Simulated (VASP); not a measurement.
Calculation: LDA (Ceperley-Alder, Perdew-Zunger), VASP's LDA PAW potentials (set 64) (plane waves; VASP 6.6.1).

VASP input:

**KPOINTS**
```
Automatic mesh
0
gamma
 12 12 12
```

### INCAR
```
SYSTEM = HgSe
PREC = Accurate; ENCUT = 520; LREAL = .FALSE.
LASPH = .TRUE.
EDIFF = 1E-7; NELM = 100; ALGO = Normal
LMAXMIX = 6
ISMEAR = -5
ISIF = 2
LWAVE = .FALSE.; LCHARG = .TRUE.; LORBIT = 11
NEDOS = 601
```

**POSCAR**
```
HgSe
3.040
  0.0000000000   1.0000000000   1.0000000000
  1.0000000000   0.0000000000   1.0000000000
  1.0000000000   1.0000000000   0.0000000000
Hg Se
1 1
Cart
  0.0000000000   0.0000000000   0.0000000000
  0.5000000000   0.5000000000   0.5000000000
```

POTCAR, in this order: Hg Se (LDA.64 set). Program: vasp_std.

Output

File OUTCAR:
```
 ion  position               nearest neighbor table
   1  0.000  0.000  0.000-   2 2.63   2 2.63   2 2.63   2 2.63
   2  0.250  0.250  0.250-   1 2.63   1 2.63   1 2.63   1 2.63
  LATTYP: Found a face centered cubic cell.
 ALAT       =     6.0800000000
 Subroutine PRICEL returns:
 Original cell was already a primitive cell.
 Subroutine GETGRP returns: Found 24 space group operations
The static configuration has the point symmetry T_d .
The dynamic configuration has the point symmetry T_d .
 Subroutine INISYM returns: Found 24 space group operations
 Subroutine IBZKPT returns following result:
 Found     72 irreducible k-points:

 Following reciprocal coordinates:
            Coordinates               Weight
  0.000000  0.000000  0.000000      1.000000
  0.083333  0.000000  0.000000      8.000000
  0.166667  0.000000  0.000000      8.000000
  0.250000  0.000000  0.000000      8.000000
  0.333333  0.000000  0.000000      8.000000
  0.416667  0.000000  0.000000      8.000000
  0.500000  0.000000  0.000000      4.000000
  0.083333  0.083333  0.000000      6.000000
  0.166667  0.083333  0.000000     24.000000
  0.250000  0.083333  0.000000     24.000000
  0.333333  0.083333  0.000000     24.000000
  0.416667  0.083333  0.000000     24.000000
  0.500000  0.083333  0.000000     24.000000
 -0.416667  0.083333  0.000000     24.000000
 -0.333333  0.083333  0.000000     24.000000
 -0.250000  0.083333  0.000000     24.000000
 -0.166667  0.083333  0.000000     24.000000
 -0.083333  0.083333  0.000000     12.000000
  0.166667  0.166667  0.000000      6.000000
  0.250000  0.166667  0.000000     24.000000
  0.333333  0.166667  0.000000     24.000000
  0.416667  0.166667  0.000000     24.000000
  0.500000  0.166667  0.000000     24.000000
 -0.416667  0.166667  0.000000     24.000000
 -0.333333  0.166667  0.000000     24.000000
 -0.250000  0.166667  0.000000     24.000000
 -0.166667  0.166667  0.000000     12.000000
  0.250000  0.250000  0.000000      6.000000
  0.333333  0.250000  0.000000     24.000000
  0.416667  0.250000  0.000000     24.000000
  0.500000  0.250000  0.000000     24.000000
 -0.416667  0.250000  0.000000     24.000000
 -0.333333  0.250000  0.000000     24.000000
 -0.250000  0.250000  0.000000     12.000000
  0.333333  0.333333  0.000000      6.000000
  0.416667  0.333333  0.000000     24.000000
  0.500000  0.333333  0.000000     24.000000
 -0.416667  0.333333  0.000000     24.000000
 -0.333333  0.333333  0.000000     12.000000
  0.416667  0.416667  0.000000      6.000000
   k-points           NKPTS =     72   k-points in BZ     NKDIM =     72   number of bands    NBANDS=     13
   number of dos      NEDOS =    601   number of ions     NIONS =      2
   total plane-waves  NPLWV =  32768
   dimension x,y,z NGX =    32 NGY =   32 NGZ =   32
   dimension x,y,z NGXF=    64 NGYF=   64 NGZF=   64
   ions per type =               1   1
   PREC   = accura    normal or accurate (medium, high low for compatibility)
   ISTART =      0    job   : 0-new  1-cont  2-samecut
   ICHARG =      2    charge: 1-file 2-atom 10-const
   ISPIN  =      1    spin polarized calculation?
   LNONCOLLINEAR =      F non collinear calculations
   LSORBIT =      F    spin-orbit coupling
   INIWAV =      1    electr: 0-lowe 1-rand  2-diag
   ENCUT  =  520.0 eV  38.22 Ry    6.18 a.u.   7.99  7.99  7.99*2*pi/ulx,y,z
   NELM   =    100;   NELMIN=  2; NELMDL= -5     # of ELM steps
   EDIFF  = 0.1E-06   stopping-criterion for ELM
   LREAL  =      F    real-space projection
   NLSPLINE    = F    spline interpolate recip. space projectors
   LMAXMIX     =    6 max onsite mixed and CHGCAR
...
```

OSZICAR:
```
       N       E                     dE             d eps       ncg     rms          rms(c)
DAV:   1     0.113238013290E+03    0.11324E+03   -0.87212E+03  1904   0.124E+03
DAV:   2    -0.931598924948E+00   -0.11417E+03   -0.10893E+03  2077   0.283E+02
DAV:   3    -0.577822317189E+01   -0.48466E+01   -0.48276E+01  2232   0.597E+01
DAV:   4    -0.580384636920E+01   -0.25623E-01   -0.25620E-01  2017   0.453E+00
DAV:   5    -0.580399328220E+01   -0.14691E-03   -0.14691E-03  2212   0.318E-01    0.843E+00
DAV:   6    -0.551426210473E+01    0.28973E+00   -0.60003E-01  2556   0.123E+01    0.638E+00
DAV:   7    -0.549809579365E+01    0.16166E-01   -0.12767E-01  1987   0.305E+00    0.267E+00
DAV:   8    -0.549470697112E+01    0.33888E-02   -0.18040E-02  1967   0.198E+00    0.216E-01
DAV:   9    -0.549438180225E+01    0.32517E-03   -0.18787E-03  2157   0.710E-01    0.632E-02
DAV:  10    -0.549436632438E+01    0.15478E-04   -0.12341E-04  2007   0.125E-01    0.304E-02
DAV:  11    -0.549436891694E+01   -0.25926E-05   -0.54014E-05  2057   0.103E-01    0.244E-02
DAV:  12    -0.549436525841E+01    0.36585E-05   -0.12487E-05  2037   0.556E-02    0.554E-03
DAV:  13    -0.549436531734E+01   -0.58930E-07   -0.67415E-07  1942   0.613E-03
   1 F= -.54943653E+01 E0= -.54943653E+01  d E =0.000000E+00
```

**OUTCAR**
```
------------------------ aborting loop because EDIFF is reached ----------------------------------------
  FORCE on cell =-STRESS in cart. coord.  units (eV):
  Direction    XX          YY          ZZ          XY          YZ          ZX
  --------------------------------------------------------------------------------------
  Total        0.0013224      0.0013224      0.0013224      0.0000000      0.0000000      0.0000000
  in kB        0.0377069      0.0377069      0.0377069      0.0000000      0.0000000      0.0000000
  external PRESSURE =       0.0377069 kB  Pullay stress =       0.0000000 kB
  volume of cell :       56.19
      direct lattice vectors                 reciprocal lattice vectors
     0.000000000  3.040000000  3.040000000    -0.164473684  0.164473684  0.164473684
     3.040000000  0.000000000  3.040000000     0.164473684 -0.164473684  0.164473684
     3.040000000  3.040000000  0.000000000     0.164473684  0.164473684 -0.164473684
  FREE ENERGIE OF THE ION-ELECTRON SYSTEM (eV)
  ---------------------------------------------------
  free  energy   TOTEN  =        -5.4943653173 eV

  energy  without entropy=       -5.4943653173  energy(sigma->0) =       -5.49436532

 total charge

# of ion       s       p       d       tot
------------------------------------------
    1        0.720   0.421   9.383  10.524
    2        1.468   2.297   0.037   3.802
--------------------------------------------------
tot          2.189   2.717   9.419  14.325
```
(Selected blocks of OUTCAR.)

For a metal the tetrahedron method with Blöchl corrections gives inexact stress and forces.

The compound is HgSe in the zinc blende structure. The cell was not relaxed at this level.
